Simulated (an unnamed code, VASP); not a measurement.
# NiTeWS3 (1T-NiS2 under 2H-WSTe, AC) in two plane-wave programs

Wanted: the spread between two codes on one cell, functional and k mesh. Of the first pair: The structure shown is the start of the unnamed-code relaxation below; VASP solves that cell, so the two are compared at the walk's first step.

Main program and level: unnamed code; plane waves, with VASP 6.6.1 beside it; PBE with D3(BJ).

### Step 1. The starting structure

The cell holds 6 atoms: 3 S, 1 Ni, 1 Te and 1 W. Its edges and angles: a = 3.357 Å, b = 3.357 Å, c = 48.801 Å, α = 90.0°, β = 90.0°, γ = 120.0°. Vacuum lies along c.

### Step 2. The unnamed code: relaxation, PBE with D3(BJ)

The unnamed code runs on its default PAW (the set named soft_2) files.

The two programs are compared at the cell with which this relaxation starts, whose forces are those of its first step.

Contents of input.yaml:

```yaml
crystal:
  lattice:
    - [3.3575, 0.0, 0.0]
    - [-1.67875, 2.9076802932, 0.0]
    - [0.0, 0.0, 48.8010629293]
  atoms:
    - { symbol: S, position: [0.6666666667, 0.3333333333, 0.4088025711] }
    - { symbol: Ni, position: [0.0, 0.0, 0.429677247] }
    - { symbol: S, position: [0.3333333333, 0.6666666667, 0.4505519228] }
    - { symbol: Te, position: [0.0, 0.0, 0.5150996972] }
    - { symbol: W, position: [0.6666666667, 0.3333333333, 0.5580522193] }
    - { symbol: S, position: [0.0, 0.0, 0.5911974289] }
  periodic: [true, true, false]
kpoints:
  mp_grid: { grid: [12, 12, 1] }
hamiltonian:
  xc: pbe
  dispersion: d3bj
scf:
  occupations: { method: fermi_dirac, width: 0.05 }
  convergence: { dr2_threshold: 1.0e-09 }
relax:
  f_tol: 0.004
  max_steps: 90
  cell: {}
output:
  write_potential: true
  write_density: true
  volumetric_format: npy
```

Launch:

```console
$ dft run input.yaml --threads 2 --pin off --max-ram 3072MiB --backend cpu --events-out ev --progress --plain --runs-dir out
```

Numbers of over 12 decimals in the logs are rounded to 6 here.

The program printed:

```text
Warning: relax.cell: scf.convergence.dr2_threshold = 1e-9 eV is looser than the 1.67949530487e-10 eV advised for a relaxation that steers and ends on the stress (1e-10 eV for each atom of the cell: 6, times the square of relax.cell.stress_2d_tol = 0.05 N/m over 18.9 Å (the atoms' height at the walk's start and 5 Å past either face), 2.645e-2 GPa, over a crystal's default 0.05). What an SCF threshold leaves in a stress goes as its square root, and in the free energy as the threshold itself, and one threshold admits the most on a small cell: [figures from the program's tests cut] Set scf.convergence.dr2_threshold to 1.67949530487e-10 eV or tighter. [rest of the remark cut]
Engine: dft, x86_64-unknown-linux-gnu
Pseudopotentials: kind: paw
Pseudopotential: S, paw, valence charge 6, recommended cutoff 420 eV (normal), S.paw
Pseudopotential: Ni, paw, valence charge 18, recommended cutoff 420 eV (normal), Ni.paw
Pseudopotential: Te, paw, valence charge 16, recommended cutoff 420 eV (normal), Te.paw
Pseudopotential: W, paw, valence charge 14, recommended cutoff 420 eV (normal), W.paw
Functional definition: PBE
  parameter kappa = 0.804
  parameter beta = 0.066725
  exchange = pbe_x(kappa = kappa, mu = beta*pi^2/3)
  correlation = pbe_c(beta = beta)
Crystal: 6 atoms, lattice volume = 476.422 Å³
Basis set: ecut = 420 eV, 9439 PW (Γ), exchange–correlation on 48×48×720 points (8 copies of the dense FFT grid, shifted against one another)
Bands: 40, of which v1, the nominal top of the filled ones, is band 33 counted from 1 (32 counted from 0)
Symmetry: 6 space group operations
Space group: P3m1 (ITA 156), of the structure as read, at distance tolerance 7.8e-5 Å
k-points: 19 of 144 (time reversal used)
Non-local potential: S, projectors of the file, l = 0: 2, l = 1: 2, l = 2: 2
Non-local potential: Ni, projectors of the file, l = 0: 3, l = 1: 2, l = 2: 3, l = 3: 1
Non-local potential: Te, projectors of the file, l = 0: 2, l = 1: 2, l = 2: 2, l = 3: 2
Non-local potential: W, projectors of the file, l = 0: 3, l = 1: 2, l = 2: 2, l = 3: 1
PAW form: soft (Blöchl's): semilocal exchange-correlation on the pseudo side does not see the compensation charge
PAW one-centre angular grid: S, 110 points (default); XC on 64 Gauss nodes
PAW one-centre angular grid: Ni, 590 points (default); XC on 64 Gauss nodes
PAW one-centre angular grid: Te, 590 points (default); XC on 64 Gauss nodes
PAW one-centre angular grid: W, 590 points (default); XC on 64 Gauss nodes
Initial density: superposition of atomic densities (neutral atoms: chi_scale 0, normalization atom), corrected by the library's trained network
Initial wavefunctions: pseudopotential atomic-orbital guess
Functional: x = pbe(κ = 0.804, μ = 0.219515), c = pbe(β = 0.066725)
SCF iter   1: F=—  HF=-25914.060713 eV  |F-HF|=—  |Δ(HF+E_count)|=         —  Δρ=4.37e-3  dr2=1.37e0  ethr=1.77e-3  ⟨swp⟩=19.4  Hψ=5760  notcnv=0
preconditioner: auto → LDOS  [insulator: Δε(μ)=0.505 eV  Ē_g=7.442 eV  σ=0.050 eV  W_gap=0.99  n_scr=30 (ndim 8)  ℏωp=10.8 eV  f_vac=0.744  D(μ)=0.05/eV (n_scr^D=2)  ε∞_Penn≈3.1  β→1.0]
SCF iter   2: F=—  HF=-25914.034533 eV  |F-HF|=—  |Δ(HF+E_count)|=   2.62e-2  Δρ=5.90e-3  dr2=1.53e0  ethr=1.77e-3  ⟨swp⟩=4.2  Hψ=1193  notcnv=0  defer=6
SCF iter   3: F=—  HF=-25913.977427 eV  |F-HF|=—  |Δ(HF+E_count)|=   5.71e-2  Δρ=1.47e-3  dr2=1.23e-1  ethr=1.77e-3  ⟨swp⟩=3.0  Hψ=1111  notcnv=0  defer=14
SCF iter   4: F=—  HF=-25913.970239 eV  |F-HF|=—  |Δ(HF+E_count)|=   7.19e-3  Δρ=1.74e-3  dr2=2.80e-2  ethr=1.86e-4  ⟨swp⟩=3.6  Hψ=1551  notcnv=0  defer=16
SCF iter   5: F=—  HF=-25913.966905 eV  |F-HF|=—  |Δ(HF+E_count)|=   3.33e-3  Δρ=5.68e-4  dr2=6.19e-3  ethr=4.25e-5  ⟨swp⟩=2.3  Hψ=1226  notcnv=0  defer=16
SCF iter   6: F=—  HF=-25913.966638 eV  |F-HF|=—  |Δ(HF+E_count)|=   2.67e-4  Δρ=2.74e-4  dr2=2.01e-3  ethr=9.38e-6  ⟨swp⟩=2.5  Hψ=1035  notcnv=0  defer=16
SCF iter   7: F=—  HF=-25913.966627 eV  |F-HF|=—  |Δ(HF+E_count)|=   1.11e-5  Δρ=1.51e-4  dr2=2.89e-4  ethr=3.05e-6  ⟨swp⟩=2.1  Hψ=1003  notcnv=0  defer=16
SCF iter   8: F=—  HF=-25913.966616 eV  |F-HF|=—  |Δ(HF+E_count)|=   1.12e-5  Δρ=5.72e-5  dr2=4.03e-5  ethr=4.38e-7  ⟨swp⟩=3.0  Hψ=1271  notcnv=0  defer=16
SCF iter   9: F=—  HF=-25913.966571 eV  |F-HF|=—  |Δ(HF+E_count)|=   4.52e-5  Δρ=2.48e-5  dr2=7.54e-6  ethr=6.11e-8  ⟨swp⟩=2.7  Hψ=1291  notcnv=0  defer=16
[...]
relax step   7: F+E_penalty+E_count = -25914.61927828 eV  Δ(F+E_penalty+E_count) = -1.086e-5 eV  max|allowed force component| = 3.361e-3 eV/Å  Δτ_max = 0.0017 Å  P = +0.000 N/m  Ω = 467.972 Å³  energy of the carried Pulay correction = +3.562e-4 eV  fix = [c, alpha, beta]  reactions: c +0.000 N/m  (8 SCF iters, accepted)
Initial wavefunctions: pseudopotential atomic-orbital guess (no wavefunctions were taken with the density)
iter 1 solved again at ethr=2.17e-7 eV; its pass at ethr=3.10e-3 eV (dr2=1.43e-4 eV) is discarded
SCF iter   1: F=—  HF=-25914.619064 eV  |F-HF|=—  |Δ(HF+E_count)|=         —  Δρ=1.11e-5  dr2=8.11e-8  ethr=2.17e-7  ⟨swp⟩=6.3  Hψ=9612  notcnv=0
eigensolver tolerance schedule: the retry pair's looser diagonalisation over-reported the residual by 1760.22 of it (diagonalisation noise at 0.14 of the residual, at the tolerance the schedule requests for it); recorded, not acted on — ethr = c·dr2/N_el stays at c = 1.0e-1
SCF iter   2: F=—  HF=-25914.618933 eV  |F-HF|=—  |Δ(HF+E_count)|=   1.30e-4  Δρ=2.48e-5  dr2=2.79e-6  ethr=1.23e-10  ⟨swp⟩=5.5  Hψ=2860  notcnv=0
SCF iter   3: F=—  HF=-25914.618933 eV  |F-HF|=—  |Δ(HF+E_count)|=   7.97e-7  Δρ=5.28e-6  dr2=1.43e-7  ethr=1.23e-10  ⟨swp⟩=3.1  Hψ=1605  notcnv=0
SCF iter   4: F=—  HF=-25914.618933 eV  |F-HF|=—  |Δ(HF+E_count)|=   5.93e-7  Δρ=4.33e-6  dr2=6.68e-8  ethr=1.23e-10  ⟨swp⟩=2.8  Hψ=1565  notcnv=0
SCF iter   5: F=—  HF=-25914.618933 eV  |F-HF|=—  |Δ(HF+E_count)|=   1.66e-8  Δρ=2.20e-6  dr2=2.08e-8  ethr=1.01e-10  ⟨swp⟩=1.7  Hψ=905  notcnv=0
SCF iter   6: F=-25914.618933 eV  HF=-25914.618933 eV  |F-HF|=9.08e-9  |Δ(HF+E_count)|=   9.37e-9  Δρ=3.02e-7  dr2=6.26e-10  ethr=1.52e-12  ⟨swp⟩=16.6  Hψ=7557  notcnv=0
SCF 8 converged in 6 iterations: F = -25914.618933 eV  dr2 = 6.26e-10
relax step   8: F+E_penalty+E_count = -25914.61893316 eV  Δ(F+E_penalty+E_count) = +3.451e-4 eV  max|allowed force component| = 3.360e-3 eV/Å  Δτ_max = 0.0000 Å  P = +0.001 N/m  Ω = 467.972 Å³  fix = [c, alpha, beta]  reactions: c +0.000 N/m  stress off target by 6.10e-4 N/m on what of the cell is left free  SCF on the basis re-selected at this cell (its energy is not comparable with the rows above)  (6 SCF iters)
basis re-selected at this cell: Δ(F+E_penalty+E_count) = +3.451e-4 eV, ΔP = +0.000 N/m vs the last step (what re-selecting the basis moved, of the pressure what is left beyond the Pulay correction that the steps carried, after the strain that the cell walked since its last selection, with what the two solves' SCF thresholds leave and, on support functions, any second-order correction that the steps lacked; it is no m [...]
WARN: The input density's exchange-correlation potential varies sharply where the density is thin. Do not read a vacuum level from v_tot or v_xc, or from such a field of the output density. On a cell that repeats whose density bears no net charge and no dipole along the vacuum's axis use v_es (v_loc + v_h of the components); under efield.dipole_correction with no amplitude use v_es + v_field, which holds any external [...]
SCF converged after 6 iterations
Free energy (F): -25914.618933 eV
Harris-Foulkes:  -25914.618933 eV  (|F-HF|=9.08e-9)
Internal energy: -25914.610284 eV  (E = F + TS)
E sigma→0 (E₀):  -25914.614608 eV
Entropy (-TS):   -0.008649 eV (-1.442 meV/atom)
Fermi energy:    -5.498140 eV
--- Per-component energies (eV) ---
  E_band       = -1915.402684
  E_kinetic    = 1234.827252
  E_local      = -368947.926755  (includes V_loc(G=0)·N_el)
  E_nonlocal   = 407.327651
  E_hartree    = 183572.084750
  E_xc         = -768.342374
  E_vxc        = -716.054680  (∫ρ·V_xc dr)
  E_paw        = -16651.532824  (= ΣΔE_a)
  E_vpaw       = -1037.747644  (= ΣTr[D̂ρ^β])
  E_aug_tail   = 0.000284  (compensation charges beyond the density's cutoff)
  E_ewald      = 175241.119785
  E_disp       = -2.168053  (pairwise vdW)
  E_smearing   = -0.008649  (= −TS)
  E_closure    = 0.000000  (closes the sum)
  Σ components = -25914.618933   (vs F -25914.618933, Δ=0.00e0)
--- Forces (eV/Å), atoms counted from 1 ---
  atom   1  S      0.00000000    -0.00000000    -0.00057443
  atom   2  Ni    -0.00000000    -0.00000000     0.00144916
  atom   3  S     -0.00000000    -0.00000000    -0.00088523
  atom   4  Te    -0.00000000    -0.00000000    -0.00137370
  atom   5  W      0.00000000     0.00000000     0.00336052
  atom   6  S      0.00000000    -0.00000000    -0.00197584
  max |Σ_I F_I| component: 4.73e-7 eV/Å
--- 2D stress c σ (N/m, compression-positive) ---
        0.000610       0.000000       0.000000
        0.000000       0.000610       0.000000
        0.000000       0.000000       0.000000
  P = ½ c Tr σ = 0.0006 N/m
--- Band table (eV; the first three rows and the last of 19) ---
  k-point 0: bands = [... 29 lower, -6.2225, -5.9867, -5.9867, -5.4806, -4.0889, -4.0889, -2.7924, -2.7924, ... 3 higher]
  k-point 1: bands = [... 29 lower, -6.3353, -6.0656, -5.9814, -5.5363, -4.4588, -4.1498, -2.9110, -2.7197, ... 3 higher]
  k-point 2: bands = [... 29 lower, -6.6412, -6.3179, -5.9854, -5.8217, -5.1062, -4.2557, -3.3098, -2.8270, ... 3 higher]
  k-point 18: bands = [... 29 lower, -7.6379, -7.4361, -7.3598, -5.8304, -5.2069, -5.1120, -4.1396, -2.9277, ... 3 higher]
  the weakly bound empty levels are not read free of the cell's end (no_gap_told)
--- Relaxed structure (7 steps of the walk, 7 accepted, 1 SCFs on fresh bases) ---
  F+E_penalty+E_count = -25914.61893316 eV   max|allowed force component| = 3.360e-3 eV/Å   (the final SCF, on the basis selected at the relaxed cell)
  cell:  # Å, volume = 467.9719 Å³
    - [3.327591, 0.0, 0]
    - [-1.663795, 2.881778, 0]
    - [0, 0, 48.8010629293]
  atoms:
    - { symbol: S, position: [0.666667, 0.333333, 0.407479] }
    - { symbol: Ni, position: [-1.8503717079239368e-17, -1.2335811384543335e-17, 0.431608] }
    - { symbol: S, position: [0.333333, 0.666667, 0.455664] }
    - { symbol: Te, position: [-1.85037170792401e-17, -1.2335811384544484e-17, 0.516459] }
    - { symbol: W, position: [0.666667, 0.333333, 0.555891] }
    - { symbol: S, position: [-1.8503717079240105e-17, -1.2335811384544495e-17, 0.586281] }
```

The job ended after 6.9 min (2 threads of Intel Xeon at 2.50GHz (Skylake/Cascade Lake), shared host; peak memory 0.88 GiB).

### Step 3. VASP: single point, PBE with D3(BJ), start cell, pair 1

The same cell, functional, mesh and smearing now go to VASP, with its own data sets.

Lines of VASP's logs that name or quote its potential files are left out.

Contents of INCAR:

```
SYSTEM = NiTeWS3
PREC = Accurate
ENCUT = 520
EDIFF = 1E-06
NELM = 300
ISMEAR = -1
SIGMA = 0.05
LREAL = .FALSE.
ALGO = Normal
GGA = PE
IVDW = 12
NBANDS = 26
LASPH = .TRUE.
LORBIT = 11
LWAVE = .FALSE.
LCHARG = .FALSE.
ISIF = 2
LDIPOL = .TRUE.
IDIPOL = 3
DIPOL = 0.5 0.5 0.492
LVHAR = .TRUE.
GGA_COMPAT = .FALSE.
NELMDL = -8
KPAR = 2
AMIX = 0.1
BMIX = 1E-04
```

Contents of POSCAR:

```
NiTeWS3
1.0
    3.3575000000      0.0000000000      0.0000000000
   -1.6787500000      2.9076800000      0.0000000000
    0.0000000000      0.0000000000     48.8010630000
S Ni Te W
3 1 1 1
Direct
    0.6666667240      0.3333334480      0.4088025706
    0.3333334480      0.6666668959      0.4505519275
    0.0000000000      0.0000000000      0.5911974294
    0.0000000000      0.0000000000      0.4296772388
    0.0000000000      0.0000000000      0.5150997018
    0.6666667240      0.3333334480      0.5580522088
```

Contents of KPOINTS:

```
Automatic mesh
0
Gamma
12 12 1
0 0 0
```

PAW data sets: S, Ni, Te and W (PBE family, release 64).

Launch:

```console
$ mpirun -np 2 vasp_std
```

The program printed:

```text
[banner, memory and clock lines left out]
running    2 mpi-ranks, on    1 nodes
 distrk:  each k-point on    1 cores,    2 groups
 distr:  one band on    1 cores,    1 groups

 POSCAR found type information on POSCAR S NiTeW
 POSCAR found :  4 types and       6 ions
 LDA part: xc-table for (Slater+PW92), standard interpolation
 POSCAR, INCAR and KPOINTS ok, starting setup
 FFT: planning ... GRIDC
 FFT: planning ... GRID_SOFT
 FFT: planning ... GRID
 WAVECAR not read
 entering main loop
       N       E                     dE             d eps       ncg     rms          rms(c)
DAV:   1     0.314169387599E+03    0.31417E+03   -0.13422E+04  1012   0.113E+03
DAV:   2     0.973868470205E+01   -0.30443E+03   -0.29475E+03  1478   0.240E+02
DAV:   3    -0.376300385785E+02   -0.47369E+02   -0.46825E+02  1270   0.104E+02
DAV:   4    -0.393503006716E+02   -0.17203E+01   -0.17068E+01  1368   0.239E+01
DAV:   5    -0.394085315391E+02   -0.58231E-01   -0.58030E-01  1604   0.419E+00
DAV:   6    -0.394090846343E+02   -0.55310E-03   -0.55217E-03  1366   0.387E-01
DAV:   7    -0.394091101759E+02   -0.25542E-04   -0.25532E-04  1600   0.748E-02
DAV:   8    -0.394091104246E+02   -0.24870E-06   -0.24846E-06  1206   0.708E-03    0.285E+01
DAV:   9    -0.366897946015E+02    0.27193E+01   -0.22511E+01  1458   0.538E+01    0.253E+01
DAV:  10    -0.724349195627E+02   -0.35745E+02   -0.28869E+02  1776   0.803E+01    0.568E+01
DAV:  11    -0.377647453125E+02    0.34670E+02   -0.90265E+01  1544   0.302E+01    0.200E+01
DAV:  12    -0.435382610168E+02   -0.57735E+01   -0.12937E+02  1758   0.511E+01    0.287E+01
DAV:  13    -0.401669262431E+02    0.33713E+01   -0.14917E+02  1562   0.713E+01    0.239E+01
DAV:  14    -0.357084553062E+02    0.44585E+01   -0.20981E+01  1390   0.464E+01    0.486E+00
[...]
DAV:  58    -0.351114088811E+02   -0.44147E-05   -0.16707E-06   606   0.892E-03    0.326E-01
DAV:  59    -0.351114363606E+02   -0.27480E-04   -0.26811E-04  1450   0.147E-01    0.320E-01
DAV:  60    -0.351114039033E+02    0.32457E-04   -0.36218E-05  1404   0.546E-02    0.309E-01
DAV:  61    -0.351113654457E+02    0.38458E-04   -0.12113E-04  1442   0.980E-02    0.301E-01
DAV:  62    -0.351113559453E+02    0.95005E-05   -0.36372E-05  1416   0.497E-02    0.290E-01
DAV:  63    -0.351113468826E+02    0.90627E-05   -0.14760E-05  1076   0.235E-02    0.275E-01
DAV:  64    -0.351113505970E+02   -0.37144E-05   -0.38435E-06   954   0.119E-02    0.273E-01
DAV:  65    -0.351113499327E+02    0.66432E-06   -0.75208E-07   506   0.747E-03
   1 F= -.37193740E+02 E0= -.37189968E+02  d E =-.754369E-02
```

OUTCAR, selected parts (step 3):

```text
ion  position               nearest neighbor table
   1  0.667  0.333  0.409-   4 2.19   4 2.19   4 2.19
   2  0.333  0.667  0.451-   4 2.19   4 2.19   4 2.19
   3  0.000  0.000  0.591-   6 2.52   6 2.52   6 2.52
   4  0.000  0.000  0.430-   1 2.19   1 2.19   1 2.19   2 2.19   2 2.19   2 2.19
   5  0.000  0.000  0.515-   6 2.86   6 2.86   6 2.86
   6  0.667  0.333  0.558-   3 2.52   3 2.52   3 2.52   5 2.86   5 2.86   5 2.86

  LATTYP: Found a hexagonal cell.
 ALAT       =     3.3575000000
 C/A-ratio  =    14.5349405808

 Subroutine GETGRP returns: Found  6 space group operations
 (whereof  6 operations were pure point group operations)

The static configuration has the point symmetry C_3v.

 Found     19 irreducible k-points:

   k-points           NKPTS =     19   k-points in BZ     NKDIM =     19   number of bands    NBANDS=     26

   dimension x,y,z NGX =    28 NGY =   28 NGZ =  378
   dimension x,y,z NGXF=    56 NGYF=   56 NGZF=  756

   ENCUT  =  520.0 eV  38.22 Ry    6.18 a.u.   6.24  6.24 90.74*2*pi/ulx,y,z

   NELECT =      40.0000    total number of electrons

 k-points in reciprocal lattice and weights: Automatic mesh
   0.00000000  0.00000000  0.00000000       0.007
   0.08333333  0.00000000  0.00000000       0.042
   0.16666667  0.00000000  0.00000000       0.042
   0.25000000  0.00000000  0.00000000       0.042
   0.33333333  0.00000000  0.00000000       0.042
   0.41666667  0.00000000  0.00000000       0.042
   0.50000000  0.00000000  0.00000000       0.021
   0.08333333  0.08333333  0.00000000       0.042
   0.16666667  0.08333333  0.00000000       0.083
[...]
0.33333333  0.25000000  0.00000000       0.083
   0.33333333  0.33333333  0.00000000       0.014

 dipolmoment           0.000000      0.000000      0.034626 electrons x Angstroem

 average (electrostatic) potential at core
       1 -95.0960       2 -95.1690       3 -94.0202       4 -95.5538       5 -96.9874
       6 -48.5270

 E-fermi :  -2.6035

 k-point     1 :       0.0000    0.0000    0.0000
  band No.  band energies     occupation
    ...
     16      -3.5770      2.00000
     17      -3.4519      2.00000
     18      -2.9147      1.99604
     19      -2.9147      1.99604
     20      -2.7960      1.95830
     21      -1.4087      0.00000
     22      -1.4087      0.00000
     23      -0.0302      0.00000
     24      -0.0302      0.00000
     25       0.9921      0.00000
    ...

 k-point     2 :       0.0833    0.0000    0.0000
  band No.  band energies     occupation
    ...
     16      -3.6930      2.00000
     17      -3.4157      2.00000
     18      -3.0641      1.99980
     19      -2.9950      1.99920
     20      -2.7854      1.94871
     21      -1.7057      0.00000
     22      -1.4272      0.00000
     23      -0.1700      0.00000
     24       0.0049      0.00000
     25       0.3818      0.00000
    ...

 k-point     3 :       0.1667    0.0000    0.0000
  band No.  band energies     occupation
    ...
     16      -4.0300      2.00000
     17      -3.8154      2.00000
     18      -3.1039      1.99991
     19      -3.0168      1.99949
     20      -2.9344      1.99733
     21      -2.3635      0.01631
     22      -1.4370      0.00000
     23      -0.7157      0.00000
     24      -0.0845      0.00000
     25      -0.0707      0.00000
    ...

 Edisp (eV)   -2.08239

  Total      -1.40560    -1.40559    -4.49605    -0.00000     0.00000     0.00000
  in kB      -4.72693    -4.72693   -15.11993    -0.00000     0.00000     0.00000
  external pressure =       -8.19 kB  Pullay stress =        0.00 kB

  energy-cutoff  :      520.00
  volume of cell :      476.42
      direct lattice vectors                 reciprocal lattice vectors
     3.357500000  0.000000000  0.000000000     0.297840655  0.171958400  0.000000000
    -1.678750000  2.907680000  0.000000000     0.000000000  0.343916800  0.000000000
     0.000000000  0.000000000 48.801063000     0.000000000  0.000000000  0.020491357

 POSITION                                       TOTAL-FORCE (eV/Angst)
 -----------------------------------------------------------------------------------
      1.67875      0.96923     19.95000         0.000000      0.000000     -1.861322
      0.00000      1.93845     21.98741         0.000000     -0.000000      1.873343
      0.00000      0.00000     28.85106        -0.000000     -0.000000     -2.170085
      0.00000      0.00000     20.96871        -0.000000     -0.000000      0.077192
      0.00000      0.00000     25.13741        -0.000000     -0.000000      2.070425
      1.67875      0.96923     27.23354        -0.000000     -0.000000      0.010447
 -----------------------------------------------------------------------------------
    total drift:                                0.000000     -0.000437      0.008240

  FREE ENERGIE OF THE ION-ELECTRON SYSTEM (eV)
  ---------------------------------------------------
  free  energy   TOTEN  =       -37.1937400550 eV

  energy  without entropy=      -37.1861963606  energy(sigma->0) =      -37.18996821

 vacuum level on the upper side and lower side of the slab         3.194         2.557

 total charge
# of ion       s       p       d       tot
------------------------------------------
    1        1.371   2.295   0.000   3.666
    2        1.372   2.300   0.000   3.672
    3        1.359   2.282   0.000   3.641
    4        0.528   0.793   8.374   9.695
    5        1.397   1.923   0.062   3.382
    6        0.483   0.502   3.955   4.941
--------------------------------------------------
tot          6.510  10.096  12.391  28.998

[... 3 further parts left out ...]
```

This run has no spin polarisation, so a moment on Ni and W, if there is one, isn't seen. The data set W keeps the semicore shell frozen, which is cheaper and a little less accurate.

(Continued in part 2 of 2.)

[Lines on the potential files, build, host, timing and source positions are cut from VASP's logs without a mark.]

[Logs are printed without paths, hosts, clocks, repeated set-up lines and the standing remarks that a program may print on its own settings, such as how far it seeks lower states.]

[Hosts, paths, dates, database ids (printed as entryN), source tags and the programs' standing remarks are cut or masked in the printed files.]

[VASP runs that did not converge can be left out without a line of their own.]
